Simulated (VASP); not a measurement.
# NaF (F-43m) in VASP: a series of runs

One crystal, NaF, is run at these levels: PBEsol; tasks: single point, relaxation of cell and atoms.

Everything below comes from runs of VASP 6.6.1. Logs are shortened: lines on timing, memory, paths and dates and some standing lists are left out, and cuts for length are marked.

## Step 1: The crystal as given

Symmetry: F-43m, No. 216, cubic system. Conventional cell: a = 5.091 Å, b = 5.091 Å, c = 5.091 Å, α = 90.00°, β = 90.00°, γ = 90.00°. Na (site symmetry -43m) is surrounded by 4 F at 2.20 Å. F (site symmetry -43m) has 4 Na at 2.20 Å as nearest neighbours.

The cell was built by a generator and needn't be a form met in nature.

## Step 2: Single point, PBEsol

File INCAR:

```
PREC = Accurate
ENCUT = 520
EDIFF = 1E-6
ISMEAR = 0
SIGMA = 0.02
LREAL = False
LASPH = True
NELM = 100
ALGO = Normal
ISIF = 2
LWAVE = False
LCHARG = False
GGA = PS
NBANDS = 14
```

File KPOINTS:

```
Automatic mesh
0
Gamma
  8 8 8
```

File POSCAR:

```
NaF
1.0
    0.0000000000      2.5456681694      2.5456681694
    2.5456681694      0.0000000000      2.5456681694
    2.5456681694      2.5456681694      0.0000000000
Na F
1 1
Direct
    0.0000000000      0.0000000000      0.0000000000
    0.2500000000      0.2500000000      0.2500000000
```

Potentials or basis: VASP PAW PBE potentials, release 64 (Na_pv, F).

Started as:

```bash
$ cat potpaw_PBE.64/Na_pv/POTCAR potpaw_PBE.64/F/POTCAR > POTCAR
$ mpirun -np 1 vasp_std > vasp.out
```

OUTCAR:

```text
PREC = Accurate
   ENCUT = 520
   EDIFF = 1E-6
   ISMEAR = 0
   LREAL = False
   LASPH = True
   NELM = 100
   ISIF = 2
   GGA = PS

 ion  position               nearest neighbor table
   1  0.000  0.000  0.000-   2 2.20   2 2.20   2 2.20   2 2.20
   2  0.250  0.250  0.250-   1 2.20   1 2.20   1 2.20   1 2.20

  LATTYP: Found a face centered cubic cell.
 ALAT       =     5.0913363388

  Lattice vectors:

 A1 = (   0.0000000000,   2.5456681694,   2.5456681694)
 A2 = (   2.5456681694,   0.0000000000,   2.5456681694)
 A3 = (   2.5456681694,   2.5456681694,   0.0000000000)

Analysis of symmetry for initial positions (statically):
=====================================================================
 Subroutine PRICEL returns:
 Original cell was already a primitive cell.

 Routine SETGRP: Setting up the symmetry group for a
 face centered cubic supercell.

 Subroutine GETGRP returns: Found 24 space group operations
 (whereof 24 operations were pure point group operations)
 out of a pool of 48 trial point group operations.

The static configuration has the point symmetry T_d .

Analysis of symmetry for dynamics (positions and initial velocities):
=====================================================================
 Subroutine PRICEL returns:
 Original cell was already a primitive cell.

 Routine SETGRP: Setting up the symmetry group for a
 face centered cubic supercell.

 Subroutine GETGRP returns: Found 24 space group operations
 (whereof 24 operations were pure point group operations)
 out of a pool of 48 trial point group operations.

The dynamic configuration has the point symmetry T_d .

 Subroutine INISYM returns: Found 24 space group operations
 (whereof 24 operations are pure point group operations),
 and found     1 'primitive' translations

----------------------------------------------------------------------------------------

                                     Primitive cell

  volume of cell :      32.9940

  direct lattice vectors                    reciprocal lattice vectors
     0.000000000  2.545668169  2.545668169    -0.196412088  0.196412088  0.196412088
     2.545668169  0.000000000  2.545668169     0.196412088 -0.196412088  0.196412088
     2.545668169  2.545668169  0.000000000     0.196412088  0.196412088 -0.196412088

  length of vectors
     3.600118450  3.600118450  3.600118450     0.340195715  0.340195715  0.340195715

  position of ions in fractional coordinates (direct lattice)
     0.000000000  0.000000000  0.000000000
     0.250000000  0.250000000  0.250000000

  ion indices of the primitive-cell ions
   primitive index   ion index
                 1           1
                 2           2

----------------------------------------------------------------------------------------

 KPOINTS: Automatic mesh

Automatic generation of k-mesh.
 Grid dimensions read from file:
 generate k-points for:    8    8    8

 Generating k-lattice:

  Cartesian coordinates                     Fractional coordinates (reciprocal lattice)
    -0.024551511  0.024551511  0.024551511     0.125000000  0.000000000  0.000000000
     0.024551511 -0.024551511  0.024551511     0.000000000  0.125000000  0.000000000
     0.024551511  0.024551511 -0.024551511     0.000000000  0.000000000  0.125000000

  Length of vectors
     0.042524464  0.042524464  0.042524464

  Shift w.r.t. Gamma in fractional coordinates (k-lattice)
     0.000000000  0.000000000  0.000000000

 Subroutine IBZKPT returns following result:
 ===========================================

 Found     29 irreducible k-points:

 Following reciprocal coordinates:
            Coordinates               Weight
  0.000000  0.000000  0.000000      1.000000
  0.125000  0.000000  0.000000      8.000000
  0.250000  0.000000  0.000000      8.000000
  0.375000  0.000000  0.000000      8.000000
  0.500000  0.000000  0.000000      4.000000
  0.125000  0.125000  0.000000      6.000000
[... 16 lines left out ...]
  0.500000  0.250000  0.125000     48.000000
 -0.375000  0.250000  0.125000     24.000000
 [... further k-points ...]
   k-points           NKPTS =     29   k-points in BZ     NKDIM =     29   number of bands    NBANDS=     14
   number of dos      NEDOS =    301   number of ions     NIONS =      2
   total plane-waves  NPLWV =  21952
   dimension x,y,z NGX =    28 NGY =   28 NGZ =   28
   dimension x,y,z NGXF=    56 NGYF=   56 NGZF=   56
   ions per type =               1   1
   NGX,Y,Z   is equivalent  to a cutoff of  12.93, 12.93, 12.93 a.u.
   NGXF,Y,Z  is equivalent  to a cutoff of  25.86, 25.86, 25.86 a.u.
 SYSTEM =  unknown system
   PREC   = accura    normal or accurate (medium, high low for compatibility)
   ISTART =      0    job   : 0-new  1-cont  2-samecut
   ICHARG =      2    charge: 1-file 2-atom 10-const
   ISPIN  =      1    spin polarized calculation?
   LNONCOLLINEAR =      F non collinear calculations
   LSORBIT =      F    spin-orbit coupling
   LASPH  =      T    aspherical Exc in radial PAW
   ENCUT  =  520.0 eV  38.22 Ry    6.18 a.u.   6.69  6.69  6.69*2*pi/ulx,y,z
   NELM   =    100;   NELMIN=  2; NELMDL= -5     # of ELM steps
   EDIFF  = 0.1E-05   stopping-criterion for ELM
   LREAL  =      F    real-space projection
   EDIFFG = 0.1E-04   stopping-criterion for IOM
   NSW    =      0    number of steps for IOM
   IBRION =     -1    ionic relax: 0-MD 1-quasi-New 2-CG
   NFREE  =      0    steps in history (QN), initial steepest desc. (CG)
   ISIF   =      2    stress and relaxation
   ISYM   =      2    0-nonsym 1-usesym 2-fastsym
   POTIM  = 0.5000    time-step for ionic-motion
   TEBEG  =    0.0;   TEEND  =   0.0 temperature during run
   PSTRESS=    0.0 pullay stress
   NELECT =      14.0000    total number of electrons
   NUPDOWN=      -1.0000    fix difference up-down
   EMIN   =  10.00;   EMAX   =-10.00  energy-range for DOS
   EFERMI =   0.00;   METHOD = LEGACY
   ISMEAR =     0;   SIGMA  =   0.02  broadening in eV -4-tet -1-fermi 0-gaus
   EFERMI_NEDOS =   21; number of points for ismear=-14 and -15
   IALGO  =     38    algorithm
   IMIX   =      4    mixing-type and parameters
     AMIX     =   0.40;   BMIX     =  1.00
     AMIX_MAG =   1.60;   BMIX_MAG =  1.00
  volume/ion in A,a.u.               =      16.50       111.33
  Fermi-wavevector in a.u.,A,eV,Ry     =   1.230191  2.324723 20.590632  1.513369
  Thomas-Fermi vector in A             =   2.365049
   LORBIT       =      0    0 simple, 1 ext, 2 COOP (PROOUT), +10 PAW based schemes
   GGA     = PS    functional components
   LHFCALC =     F    Hartree Fock is set to
   AEXX    =    0.0000 exact exchange contribution
   IVDW    =     0    specifies the selected vdW correction
   LEPSILON=     F    determine dielectric tensor
   LRPA    =     F    only Hartree local field effects (RPA)
 non-spin polarized calculation
 Gauss-broadening in eV      SIGMA  =   0.02
  energy-cutoff  :      520.00
  volume of cell :       32.99
 maximum number of plane-waves:       905
   NGX = 13   NGY = 13   NGZ = 13

 number of electron      13.9999987 magnetization

 Free energy of the ion-electron system (eV)
  ---------------------------------------------------
  ext. energy  EPLUGINS =         0.00000000
  ---------------------------------------------------
  free energy    TOTEN  =        -8.55635841 eV

  energy without entropy =       -8.55635841  energy(sigma->0) =       -8.55635841

 E-fermi :  -3.3433     XC(G=0):  -7.7556

 val. band max:       -3.4995815990   @ k =   0.0000   0.0000   0.0000
 cond. band min:       2.0113781611   @ k =   0.0000   0.0000   0.0000
 fundamental gap:      5.5109597601
 Fermi energy:        -3.3433138713

 k-point     1 :       0.0000    0.0000    0.0000
  band No.  band energies     occupation
      1     -22.2665      2.00000
      2     -22.2665      2.00000
      3     -22.2665      2.00000
      4     -22.1054      2.00000
      5      -3.4996      2.00000
      6      -3.4996      2.00000
      7      -3.4996      2.00000
      8       2.0114      0.00000
      9      15.5851      0.00000
     10      15.5851      0.00000
     11      15.5851      0.00000
     12      17.2287      0.00000
     13      17.2287      0.00000
     14      17.2288      0.00000

 k-point     2 :       0.1250    0.0000    0.0000
  band No.  band energies     occupation
      1     -22.4484      2.00000
      2     -22.2681      2.00000
      3     -22.2681      2.00000
      4     -21.9151      2.00000
      5      -3.6595      2.00000
      6      -3.5051      2.00000
      7      -3.5051      2.00000
      8       2.4296      0.00000
      9      13.7416      0.00000
     10      15.2020      0.00000
     11      15.2020      0.00000
     12      16.9323      0.00000
     13      16.9323      0.00000
     14      17.0962      0.00000

 k-point     3 :       0.2500    0.0000    0.0000
  band No.  band energies     occupation
      1     -22.6462      2.00000
      2     -22.2721      2.00000
      3     -22.2721      2.00000
      4     -21.6964      2.00000
      5      -3.9827      2.00000
      6      -3.5186      2.00000
      7      -3.5186      2.00000
      8       3.5057      0.00000
      9      11.1872      0.00000
     10      14.3698      0.00000
     11      14.3698      0.00000
     12      16.7318      0.00000
     13      17.2432      0.00000
     14      17.2432      0.00000
[... 324 lines left out ...]
 k-point    23 :       0.5000    0.2500    0.1250
  band No.  band energies     occupation
      1     -22.8206      2.00000
      2     -22.2987      2.00000
      3     -22.2819      2.00000
      4     -21.4672      2.00000
      5      -4.1532      2.00000
      6      -3.7242      2.00000
      7      -3.5713      2.00000
      8       5.5546      0.00000
      9       9.1571      0.00000
     10      11.3819      0.00000
     11      13.2788      0.00000
     12      16.7209      0.00000
     13      18.0733      0.00000
     14      19.6826      0.00000

 k-point    24 :      -0.3750    0.2500    0.1250
  band No.  band energies     occupation
      1     -22.8507      2.00000
      2     -22.3029      2.00000
      3     -22.2842      2.00000
      4     -21.4268      2.00000
      5      -4.1855      2.00000
      6      -3.7596      2.00000
      7      -3.5851      2.00000
      8       6.5900      0.00000
      9       7.9253      0.00000
     10      11.2265      0.00000
     11      13.0747      0.00000
     12      16.9832      0.00000
     13      17.8732      0.00000
     14      20.6715      0.00000

 [... further k-points ...]

------------------------ aborting loop because EDIFF is reached ----------------------------------------

  FORCE on cell =-STRESS in cart. coord.  units (eV):
  Direction    XX          YY          ZZ          XY          YZ          ZX
  --------------------------------------------------------------------------------------
  -------------------------------------------------------------------------------------
  Total        0.0149524      0.0149524      0.0149524      0.0000000      0.0000000      0.0000000
  in kB        0.7260806      0.7260806      0.7260806      0.0000000      0.0000000      0.0000000
  external PRESSURE =       0.7260806 kB  Pullay stress =       0.0000000 kB

 VOLUME and BASIS-vectors are now :
 -----------------------------------------------------------------------------
  energy-cutoff  :      520.00
  volume of cell :       32.99
      direct lattice vectors                 reciprocal lattice vectors
     0.000000000  2.545668169  2.545668169    -0.196412088  0.196412088  0.196412088
     2.545668169  0.000000000  2.545668169     0.196412088 -0.196412088  0.196412088
     2.545668169  2.545668169  0.000000000     0.196412088  0.196412088 -0.196412088

 POSITION                                       TOTAL-FORCE (eV/Angst)
 -----------------------------------------------------------------------------------
      0.00000      0.00000      0.00000         0.000000     -0.000000     -0.000000
      1.27283      1.27283      1.27283        -0.000000      0.000000      0.000000
 -----------------------------------------------------------------------------------
    total drift:                               -0.000002     -0.000002     -0.000002

  FREE ENERGIE OF THE ION-ELECTRON SYSTEM (eV)
  ---------------------------------------------------
  free  energy   TOTEN  =        -8.5563584103 eV

  energy  without entropy=       -8.5563584103  energy(sigma->0) =       -8.55635841
```

Run time: 5.8 s. Hardware: 1 thread of Intel Xeon 6975P-C (Granite Rapids), shared host; peak memory 0.15 GiB.

What came out:

| Quantity | Value |
| --- | --- |
| Free energy | -8.5564 eV |
| Pressure | 0.1 GPa |
| Band gap on the k mesh | 5.51 eV, direct |

Levels at points of the mesh, in eV from the valence-band top:
```
           k point  band 4  band 5  band 6  band 7  band 8  band 9  band 10  band 11
(0.00, 0.00, 0.00)  -18.61    0.00    0.00    0.00    5.51   19.08    19.08    19.08
(0.50, 0.00, 0.00)  -17.99   -0.84   -0.04   -0.04    9.80   10.76    17.02    17.02
(0.50, 0.50, 0.00)  -17.87   -0.77   -0.16   -0.16    9.83   11.84    16.07    16.89
```

Caveat: the PAW data sets were made with another functional, which shifts forces and pressure a little. A k mesh can miss the band edges.

## Step 3: Relaxation of cell and atoms, PBEsol

This run uses another cell than the first one, of 16.60 Å³/atom, 1.006 times its volume.

File INCAR:

```
PREC     = Accurate       # precision mode
ENCUT    = 600            # plane-wave cutoff, eV
EDIFF    = 1E-7           # SCF threshold, eV
ISMEAR   = 0              # smearing method
SIGMA    = 0.02           # smearing width, eV
LREAL    = F              # projectors in reciprocal space
LASPH    = T              # aspherical terms in the spheres
NELM     = 100            # most SCF steps
ALGO     = Normal         # electronic algorithm
ISIF     = 3              # what is computed and relaxed
LWAVE    = F              # write WAVECAR
LCHARG   = F              # write CHGCAR
GGA      = PS             # functional
IBRION   = 2              # ionic algorithm
NSW      = 100            # ionic steps
EDIFFG   = -0.005         # ionic threshold
```

File KPOINTS:

```
regular mesh
0
Gamma
  8 8 8
```

File POSCAR:

```
NaF
1.0
    0.0000000000      2.5507300000      2.5507300000
    2.5507300000      0.0000000000      2.5507300000
    2.5507300000      2.5507300000      0.0000000000
Na F
1 1
Direct
    0.0000000000      0.0000000000      0.0000000000
    0.2500000000      0.2500000000      0.2500000000
```

Potentials or basis: VASP PAW PBE potentials, release 64 (Na_pv, F).

Started as:

```bash
$ cat potpaw_PBE.64/Na_pv/POTCAR potpaw_PBE.64/F/POTCAR > POTCAR
$ mpirun -np 1 vasp_std > vasp.out
```

OUTCAR:

```text
PREC = Accurate
   ENCUT = 600
   EDIFF = 1E-7
   ISMEAR = 0
   LREAL = F
   LASPH = T
   NELM = 100
   ISIF = 3
   GGA = PS
   IBRION = 2
   NSW = 100
   EDIFFG = -0.005

 ion  position               nearest neighbor table
   1  0.000  0.000  0.000-   2 2.21   2 2.21   2 2.21   2 2.21
   2  0.250  0.250  0.250-   1 2.21   1 2.21   1 2.21   1 2.21

  LATTYP: Found a face centered cubic cell.
 ALAT       =     5.1014600000

  Lattice vectors:

 A1 = (   0.0000000000,   2.5507300000,   2.5507300000)
 A2 = (   2.5507300000,   0.0000000000,   2.5507300000)
 A3 = (   2.5507300000,   2.5507300000,   0.0000000000)

Analysis of symmetry for initial positions (statically):
=====================================================================
 Subroutine PRICEL returns:
 Original cell was already a primitive cell.

 Routine SETGRP: Setting up the symmetry group for a
 face centered cubic supercell.

 Subroutine GETGRP returns: Found 24 space group operations
 (whereof 24 operations were pure point group operations)
 out of a pool of 48 trial point group operations.

The static configuration has the point symmetry T_d .

Analysis of symmetry for dynamics (positions and initial velocities):
=====================================================================
 Subroutine PRICEL returns:
[... 170 lines left out ...]
  external PRESSURE =      -2.3273447 kB  Pullay stress =       0.0000000 kB
[... 59 lines left out ...]
--------------------------------------- Ionic step        3  -------------------------------------------

 number of electron      13.9999987 magnetization

 Free energy of the ion-electron system (eV)
  ---------------------------------------------------
  ext. energy  EPLUGINS =         0.00000000
  ---------------------------------------------------
  free energy    TOTEN  =        -8.55860594 eV

  energy without entropy =       -8.55860594  energy(sigma->0) =       -8.55860594

 E-fermi :  -3.3379     XC(G=0):  -7.7547

 val. band max:       -3.5007736211   @ k =   0.0000   0.0000   0.0000
 cond. band min:       2.0119881846   @ k =   0.0000   0.0000   0.0000
 fundamental gap:      5.5127618057
 Fermi energy:        -3.3379162689

 k-point     1 :       0.0000    0.0000    0.0000
  band No.  band energies     occupation
      1     -22.2669      2.00000
      2     -22.2669      2.00000
      3     -22.2669      2.00000
      4     -22.1066      2.00000
      5      -3.5008      2.00000
      6      -3.5008      2.00000
      7      -3.5008      2.00000
      8       2.0120      0.00000
      9      15.5860      0.00000
     10      15.5860      0.00000
     11      15.5860      0.00000
[... 309 lines left out ...]
 k-point    24 :      -0.3750    0.2500    0.1250
  band No.  band energies     occupation
      1     -22.8516      2.00000
      2     -22.3034      2.00000
      3     -22.2846      2.00000
      4     -21.4281      2.00000
      5      -4.1866      2.00000
      6      -3.7608      2.00000
      7      -3.5864      2.00000
      8       6.5904      0.00000
      9       7.9257      0.00000
     10      11.2265      0.00000
     11      13.0745      0.00000

 [... further k-points ...]
[... 5 lines left out ...]
  --------------------------------------------------------------------------------------
  -------------------------------------------------------------------------------------
  Total       -0.0056245     -0.0056245     -0.0056245     -0.0000000     -0.0000000     -0.0000000
  in kB       -0.2731234     -0.2731234     -0.2731234     -0.0000000     -0.0000000     -0.0000000
  external PRESSURE =      -0.2731234 kB  Pullay stress =       0.0000000 kB
[... 17 lines left out ...]
  FREE ENERGIE OF THE ION-ELECTRON SYSTEM (eV)
  ---------------------------------------------------
  free  energy   TOTEN  =        -8.5586059363 eV

  energy  without entropy=       -8.5586059363  energy(sigma->0) =       -8.55860594

 reached required accuracy - stopping structural energy minimisation
```

CONTCAR:

```text
NaF
   1.00000000000000
     0.0000000000000000    2.5456648672080395    2.5456648672080395
     2.5456648672080395    0.0000000000000000    2.5456648672080395
     2.5456648672080395    2.5456648672080395   -0.0000000000000000
  Na              F
     1     1
Direct
     0.0000000000000000    0.0000000000000000    0.0000000000000000
     0.2500000000000000    0.2500000000000000    0.2500000000000000

  0.00000000E+00  0.00000000E+00  0.00000000E+00
  0.00000000E+00  0.00000000E+00  0.00000000E+00
```

Run time: 13 s. Hardware: 1 thread of Intel Xeon 6975P-C (Granite Rapids), shared host; peak memory 0.16 GiB.

Results:

| Item | Value |
| --- | --- |
| Free energy | -8.5586 eV |
| Relaxed volume | 16.50 Å³/atom |
| Relaxed cell | a = 3.600 Å, b = 3.600 Å, c = 3.600 Å, α = 60.00°, β = 60.00°, γ = 60.00° |
| Space group after relaxing (to 0.05 Å) | F-43m (No. 216) |
| Energy gained by relaxing | 0.1 meV/atom |
| Ionic steps | 3 |
| Pressure after relaxing | 0.0 GPa |
| Band gap on the k mesh | 5.51 eV, direct |

Step by step:
| step | energy change (eV) | largest force (eV/Å) | pressure (GPa) | volume (Å³) |
| --- | --- | --- | --- | --- |
| 1 | 0.0000 | 0.0000 | -0.23 | 33.19 |
| 2 | -0.0001 | 0.0000 | -0.11 | 33.08 |
| 3 | -0.0002 | 0.0000 | -0.03 | 32.99 |

Final structure:
```cif
data_structure
_symmetry_space_group_name_H-M 'P 1'
_symmetry_Int_Tables_number 1
_cell_length_a 3.6001
_cell_length_b 3.6001
_cell_length_c 3.6001
_cell_angle_alpha 60.000
_cell_angle_beta 60.000
_cell_angle_gamma 60.000
_cell_volume 32.99
loop_
_atom_site_label
_atom_site_type_symbol
_atom_site_fract_x
_atom_site_fract_y
_atom_site_fract_z
_atom_site_occupancy
Na1 Na 0.00000 0.00000 0.00000 1
F1 F 0.25000 0.25000 0.25000 1
```

Caveat: the PAW data sets were made with another functional, which shifts forces and pressure a little. PBEsol gaps usually lie below the measured ones, often by a third to a half.
